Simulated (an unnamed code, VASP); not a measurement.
# Cross-check of Cs2CrF6 between VASP and the unnamed code, part 2 of 2

Wanted: the spread between two codes on one cell, functional and k mesh. The cell is generated by rule, not measured, and may not be a known phase. The two relaxations start from unlike cells of this crystal (the structure described is the unnamed code's start), so only their ends are compared.

VASP 6.6.1 and the unnamed code.

So far: Set-up; the unnamed code: relaxation of cell and atoms, LDA.

**3. VASP: relaxation of cell and atoms, LDA**

Level of this step: LDA, no spin polarisation; plane waves and PAW (Cs_sv, Cr_pv, F); invented cell (VASP).

Its own start cell and the same functional (in two slightly different forms), mesh and smearing now go to VASP, with its own data sets.

Lines of VASP's logs that name or quote its potential files are left out.

File INCAR:

```
SYSTEM = Cs2CrF6
PREC = Accurate
ENCUT = 600
EDIFF = 1E-07
NELM = 120
ISMEAR = -1
SIGMA = 0.02
LREAL = .FALSE.
ALGO = Normal
GGA = CA
NBANDS = 45
LASPH = .TRUE.
LORBIT = 11
LWAVE = .FALSE.
LCHARG = .FALSE.
ISIF = 3
IBRION = 2
NSW = 80
EDIFFG = -0.005
GGA_COMPAT = .FALSE.
NELMIN = 4
KPAR = 2
```

File POSCAR:

```
Cs2CrF6
1.0
    0.0000000000      4.2874564246      4.2874564246
    4.2874564246      0.0000000000      4.2874564246
    4.2874564246      4.2874564246      0.0000000000
Cs Cr F
2 1 6
Direct
    0.2500000000      0.2500000000      0.2500000000
    0.7499998908      0.7499998908      0.7499998908
    0.0000000000      0.0000000000      0.0000000000
    0.2114249153      0.2114249153      0.7885750847
    0.7885749754      0.7885749754      0.2114250246
    0.2114249153      0.7885750847      0.2114249153
    0.7885749754      0.2114250246      0.7885749754
    0.7885750847      0.2114249153      0.2114249153
    0.2114250246      0.7885749754      0.7885749754
```

File KPOINTS:

```
Automatic mesh
0
Gamma
4 4 4
0 0 0
```

Potentials, in the order of the species: Cs_sv, Cr_pv and F (LDA family, release 64).

Command:

```console
> mpirun -np 2 vasp_std
```

Numbers of over 12 decimals in the logs are rounded to 6 here.

Log:

```text
[banner, memory and clock lines left out]
running    2 mpi-ranks, on    1 nodes
 distrk:  each k-point on    1 cores,    2 groups
 distr:  one band on    1 cores,    1 groups

 POSCAR found type information on POSCAR CsCrF
 POSCAR found :  3 types and       9 ions
 LDA part: xc-table for (Slater(with rela. corr.)+CA(PZ))
 , standard interpolation
 POSCAR, INCAR and KPOINTS ok, starting setup
 FFT: planning ... GRIDC
 FFT: planning ... GRID_SOFT
 FFT: planning ... GRID
 WAVECAR not read
 entering main loop
       N       E                     dE             d eps       ncg     rms          rms(c)
DAV:   1     0.718581838690E+03    0.71858E+03   -0.41695E+04   720   0.172E+03
DAV:   2    -0.664359659572E+01   -0.72523E+03   -0.71125E+03   936   0.401E+02
DAV:   3    -0.593688551450E+02   -0.52725E+02   -0.52513E+02   790   0.120E+02
DAV:   4    -0.602012076323E+02   -0.83235E+00   -0.82953E+00   891   0.161E+01
DAV:   5    -0.602190491015E+02   -0.17841E-01   -0.17831E-01   921   0.226E+00    0.267E+01
DAV:   6    -0.530496587635E+02    0.71694E+01   -0.47342E+01   818   0.602E+01    0.155E+01
DAV:   7    -0.515428123160E+02    0.15068E+01   -0.14251E+01   824   0.482E+01    0.104E+01
DAV:   8    -0.507843513888E+02    0.75846E+00   -0.13511E+00   862   0.108E+01    0.381E+00
DAV:   9    -0.507274851734E+02    0.56866E-01   -0.25903E-01   902   0.517E+00    0.126E+00
DAV:  10    -0.507053780247E+02    0.22107E-01   -0.11078E-01   775   0.365E+00    0.446E-01
DAV:  11    -0.507057136266E+02   -0.33560E-03   -0.10569E-02   795   0.115E+00    0.367E-01
DAV:  12    -0.507046296615E+02    0.10840E-02   -0.21525E-03   780   0.518E-01    0.520E-02
DAV:  13    -0.507046651379E+02   -0.35476E-04   -0.52782E-04   897   0.156E-01    0.421E-02
DAV:  14    -0.507046442219E+02    0.20916E-04   -0.14493E-04   780   0.127E-01    0.281E-02
DAV:  15    -0.507046401729E+02    0.40490E-05   -0.20988E-05   867   0.381E-02    0.684E-03
DAV:  16    -0.507046403320E+02   -0.15915E-06   -0.27529E-06   850   0.856E-03    0.452E-03
DAV:  17    -0.507046404001E+02   -0.68069E-07   -0.69707E-07   782   0.741E-03
   1 F= -.50704640E+02 E0= -.50678238E+02  d E =-.507046E+02
 curvature:   0.00 expect dE= 0.000E+00 dE for cont linesearch  0.000E+00
 trial: gam= 0.00000 g(F)=  0.263E-04 g(S)=  0.603E-04 ort = 0.000E+00 (trialstep = 0.100E+01)
 search vector abs. value=  0.866E-04
 bond charge predicted
       N       E                     dE             d eps       ncg     rms          rms(c)
DAV:   1    -0.507052276066E+02   -0.58727E-03   -0.23127E-02   720   0.100E+00    0.198E-01
DAV:   2    -0.507046948693E+02    0.53274E-03   -0.17430E-03   740   0.266E-01    0.633E-02
DAV:   3    -0.507046544443E+02    0.40425E-04   -0.21710E-04   735   0.710E-02    0.296E-02
DAV:   4    -0.507046469159E+02    0.75284E-05   -0.15744E-05   802   0.396E-02    0.123E-02
DAV:   5    -0.507046431566E+02    0.37593E-05   -0.26867E-05   863   0.330E-02    0.730E-03
DAV:   6    -0.507046425541E+02    0.60248E-06   -0.51142E-06   775   0.131E-02    0.270E-03
DAV:   7    -0.507046425751E+02   -0.20927E-07   -0.18874E-06   750   0.680E-03    0.177E-03
DAV:   8    -0.507046425129E+02    0.62173E-07   -0.19467E-07   468   0.281E-03
   2 F= -.50704643E+02 E0= -.50678186E+02  d E =-.211281E-05
 trial-energy change:   -0.000002  1 .order    0.000005   -0.000087    0.000096
 step:   0.5297(harm=  0.4750)  dis= 0.00024  next Energy=   -50.704664 (dE=-0.239E-04)
 bond charge predicted
       N       E                     dE             d eps       ncg     rms          rms(c)
DAV:   1    -0.507047941032E+02   -0.15153E-03   -0.51053E-03   720   0.470E-01    0.932E-02
DAV:   2    -0.507046759862E+02    0.11812E-03   -0.38883E-04   735   0.125E-01    0.298E-02
DAV:   3    -0.507046669759E+02    0.90103E-05   -0.46666E-05   738   0.327E-02    0.133E-02
DAV:   4    -0.507046653620E+02    0.16139E-05   -0.34799E-06   792   0.182E-02    0.560E-03
DAV:   5    -0.507046645705E+02    0.79144E-06   -0.54863E-06   863   0.153E-02    0.333E-03
DAV:   6    -0.507046644428E+02    0.12774E-06   -0.10532E-06   755   0.604E-03    0.125E-03
DAV:   7    -0.507046644533E+02   -0.10532E-07   -0.45536E-07   660   0.335E-03
   3 F= -.50704664E+02 E0= -.50678233E+02  d E =-.240532E-04
 curvature:  -0.23 expect dE=-0.213E-05 dE for cont linesearch -0.636E-08
 trial: gam= 0.12248 g(F)=  0.676E-05 g(S)=  0.231E-05 ort =-0.153E-05 (trialstep = 0.906E+00)
 search vector abs. value=  0.100E-04
 reached required accuracy - stopping structural energy minimisation
```

From OUTCAR (step 3):

```text
ion  position               nearest neighbor table
   1  0.250  0.250  0.250-
   2  0.750  0.750  0.750-
   3  0.000  0.000  0.000-   4 1.81   6 1.81   8 1.81   7 1.81   5 1.81   9 1.81
   4  0.211  0.211  0.789-   3 1.81
   5  0.789  0.789  0.211-   3 1.81
   6  0.211  0.789  0.211-   3 1.81
   7  0.789  0.211  0.789-   3 1.81
   8  0.789  0.211  0.211-   3 1.81
   9  0.211  0.789  0.789-   3 1.81

  LATTYP: Found a face centered cubic cell.
 ALAT       =     8.5749128492

 Subroutine GETGRP returns: Found 48 space group operations
 (whereof 48 operations were pure point group operations)

The static configuration has the point symmetry O_h .

 Found      8 irreducible k-points:

   k-points           NKPTS =      8   k-points in BZ     NKDIM =      8   number of bands    NBANDS=     45

   dimension x,y,z NGX =    48 NGY =   48 NGZ =   48
   dimension x,y,z NGXF=    96 NGYF=   96 NGZF=   96

   ENCUT  =  600.0 eV  44.10 Ry    6.64 a.u.  12.11 12.11 12.11*2*pi/ulx,y,z

   NELECT =      72.0000    total number of electrons

 k-points in reciprocal lattice and weights: Automatic mesh
   0.00000000  0.00000000  0.00000000       0.016
   0.25000000  0.00000000  0.00000000       0.125
   0.50000000  0.00000000  0.00000000       0.062
   0.25000000  0.25000000  0.00000000       0.094
   0.50000000  0.25000000  0.00000000       0.375
  -0.25000000  0.25000000  0.00000000       0.188
   0.50000000  0.50000000  0.00000000       0.047
  -0.25000000  0.50000000  0.25000000       0.094

 average (electrostatic) potential at core
       1 -47.3088       2 -47.3088       3 -77.8597       4 -78.2643       5 -78.2643
       6 -78.2643       7 -78.2643       8 -78.2643       9 -78.2643

 E-fermi :   1.1056

 k-point     1 :       0.0000    0.0000    0.0000
  band No.  band energies     occupation
    ...
     31      -2.6880      2.00000
     32      -2.6880      2.00000
     33      -2.5616      2.00000
     34      -2.5616      2.00000
     35      -2.5616      2.00000
     36       1.1545      0.15964
     37       1.1545      0.15961
     38       1.1545      0.15960
     39       3.7856      0.00000
     40       3.7856      0.00000
    ...

 k-point     2 :       0.2500    0.0000    0.0000
  band No.  band energies     occupation
    ...
     32      -2.7355      2.00000
     33      -2.5976      2.00000
     34      -2.5313      2.00000
     35      -2.5313      2.00000
     36       1.1227      0.59761
     37       1.1477      0.21749
     38       1.1477      0.21745
     39       3.7470      0.00000
     40       3.7470      0.00000
     41       4.4132      0.00000
    ...

 k-point     3 :       0.5000    0.0000    0.0000
  band No.  band energies     occupation
    ...
     32      -2.6509      2.00000
     33      -2.6378      2.00000
     34      -2.5899      2.00000
     35      -2.5899      2.00000
     36       1.0940      1.28242
     37       1.1403      0.30032
     38       1.1403      0.30027
     39       3.7105      0.00000
     40       3.7105      0.00000
     41       4.4135      0.00000
    ...

  Total        0.0119896      0.0119896      0.0119896     -0.0000000      0.0000000     -0.0000000
  in kB        0.1218033      0.1218033      0.1218033     -0.0000000      0.0000000     -0.0000000
  external PRESSURE =       0.1218033 kB  Pullay stress =       0.0000000 kB

  energy-cutoff  :      600.00
  volume of cell :      157.71
      direct lattice vectors                 reciprocal lattice vectors
    -0.000000000  4.288201825  4.288201825    -0.116598990  0.116598990  0.116598990
     4.288201825 -0.000000000  4.288201825     0.116598990 -0.116598990  0.116598990
     4.288201825  4.288201825  0.000000000     0.116598990  0.116598990 -0.116598990

 POSITION                                       TOTAL-FORCE (eV/Angst)
 -----------------------------------------------------------------------------------
      2.14410      2.14410      2.14410         0.000000     -0.000000      0.000000
      6.43230      6.43230      6.43230        -0.000000     -0.000000     -0.000000
     -0.00000      0.00000      0.00000        -0.000000     -0.000000     -0.000000
      4.28820      4.28820      1.81351         0.000000     -0.000000     -0.004833
      4.28820      4.28820      6.76289         0.000000     -0.000000      0.004833
      4.28820      1.81351      4.28820         0.000000     -0.004833     -0.000000
      4.28820      6.76289      4.28820         0.000000      0.004833      0.000000
      1.81351      4.28820      4.28820        -0.004833     -0.000000     -0.000000
      6.76289      4.28820      4.28820         0.004833     -0.000000      0.000000
 -----------------------------------------------------------------------------------
    total drift:                                0.001815      0.001815      0.001815

  FREE ENERGIE OF THE ION-ELECTRON SYSTEM (eV)
  ---------------------------------------------------
  free  energy   TOTEN  =       -50.7046644533 eV

  energy  without entropy=      -50.6518022282  energy(sigma->0) =      -50.67823334

 reached required accuracy - stopping structural energy minimisation

 total charge
# of ion       s       p       d       tot
------------------------------------------
    1        1.827   4.700   0.035   6.561
    2        1.827   4.700   0.035   6.561
    3        0.370   6.523   4.108  11.001
    4        1.730   4.323   0.000   6.053
    5        1.730   4.323   0.000   6.053
    6        1.730   4.323   0.000   6.053
    7        1.730   4.323   0.000   6.053
    8        1.730   4.323   0.000   6.053
    9        1.730   4.323   0.000   6.053
--------------------------------------------------
tot         14.403  41.860   4.177  60.440

[... 3 further parts left out ...]
```

This run has no spin polarisation, so a moment on Cr, if there is one, isn't seen. Oxides and halides of Cr are often magnetic insulators, and a metal at this level, without U or exact exchange, may be an artefact.

**4. Side by side**

Known differences besides the potentials themselves: the two LDA forms differ slightly; the data sets hold 74 valence electrons in the unnamed code (on its default PAW (the set named soft_2) files) and 72 in VASP; the cutoff is 420 eV in the unnamed code and 600 eV in VASP; VASP's log shows a relativistic correction to its local exchange, the unnamed code's none; the unnamed code adds a Pulay correction to the stress that steers its cell, VASP none. Total energies have different zeros and are not compared.

The two programs side by side:

```
                                         quantity  unnamed   VASP  difference
                                      volume (Å³)  159.04  157.71     +0.85 %
edge a after relaxation, in the typed setting (Å)   6.082   6.064     +0.28 %
```

**5. Summary of results**

| Item | Value |
| --- | --- |
| difference in volume (relaxation of cell and atoms, LDA) | 0.85 % |

**Reading.** The difference in volume is 0.85 % (relaxation of cell and atoms, LDA), within the 1.2 % picked in this series as the mark of a large difference, as far as the stopping tolerances let one tell. The data sets hold unlike numbers of valence electrons (74 in the unnamed code and 72 in VASP), so part of the differences may come from the potentials. Such differences can come from data sets, numerical settings and the points named under the comparisons, not from the functional's error against experiment.

[Lines on the potential files, build, host, timing and source positions are cut from VASP's logs without a mark.]

[Logs are printed without paths, hosts, clocks, repeated set-up lines and the standing remarks that a program may print on its own settings, such as how far it seeks lower states.]

[Hosts, paths, dates, database ids (printed as entryN), source tags and the programs' standing remarks are cut or masked in the printed files.]

[VASP runs that did not converge can be left out without a line of their own.]
